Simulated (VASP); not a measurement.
Consider the following.

```
SnTe
1.0
    4.44451     0.00000     0.00000
    0.00000     6.28549     0.00000
    0.00000     0.00000    28.25161
Sn Te
6 6
Cartesian
  0.00000   0.00000   8.57018
  2.22225   3.14274  10.79243
  0.00000   0.00000  13.01467
  2.22225   3.14274  15.23694
  0.00000   0.00000  17.45919
  2.22225   3.14274  19.68143
  2.22225   0.00000  10.79243
  0.00000   3.14274   8.57018
  2.22225   0.00000  15.23694
  0.00000   3.14274  13.01467
  2.22225   0.00000  19.68143
  0.00000   3.14274  17.45919
```

Computed with PBEsol GGA, VASP's PBE PAW potentials (set 64) (plane waves; VASP). Settings: PREC = Normal, EDIFF = 1E-5, 400 eV cut-off, 5×3×1 Γ-centred mesh, Gaussian smearing of 0.050 eV, potentials Sn_d Te.

Q: The ions are relaxed. Which structure does the run end with?

A: 
```
SnTe
1.0
    4.44451     0.00000     0.00000
    0.00000     6.28549     0.00000
    0.00000     0.00000    28.25161
Sn Te
6 6
Direct
  0.00000   0.00000   0.30969
  0.50000   0.50000   0.37061
  0.00000   0.00000   0.46905
  0.50000   0.50000   0.53095
  0.00000   0.00000   0.62939
  0.50000   0.50000   0.69031
  0.50000   0.00000   0.38093
  0.00000   0.50000   0.29970
  0.50000   0.00000   0.54152
  0.00000   0.50000   0.45848
  0.50000   0.00000   0.70030
  0.00000   0.50000   0.61907
```

Q: How much energy does the relaxation gain?

A: The energy (σ→0) changes by -39.8 meV/atom, in 15 ionic steps.

```
step  E(σ→0) (eV)  max force (eV/Å)  pressure (GPa)  volume (Å³)
----  -----------  ----------------  --------------  -----------
1        -48.5290             0.830           -0.63       789.23
2        -48.6774             0.678           -0.55       789.23
3        -48.9103             0.252           -0.08       789.23
4        -48.9128             0.222            0.00       789.23
5        -48.9129             0.232           -0.02       789.23
6        -48.9289             0.161            0.01       789.23
7        -48.9534             0.234           -0.05       789.23
8        -48.9548             0.283           -0.03       789.23
9        -48.9684             0.242           -0.05       789.23
10       -48.9963             0.111           -0.17       789.23
11       -48.9933             0.157           -0.34       789.23
12       -49.0051             0.057           -0.24       789.23
13       -49.0051             0.061           -0.25       789.23
14       -49.0051             0.058           -0.25       789.23
15       -49.0064             0.018           -0.21       789.23
```

The cell is a thin slab with vacuum, built from SnTe (rock salt, which distorts at low temperature): (110) face.
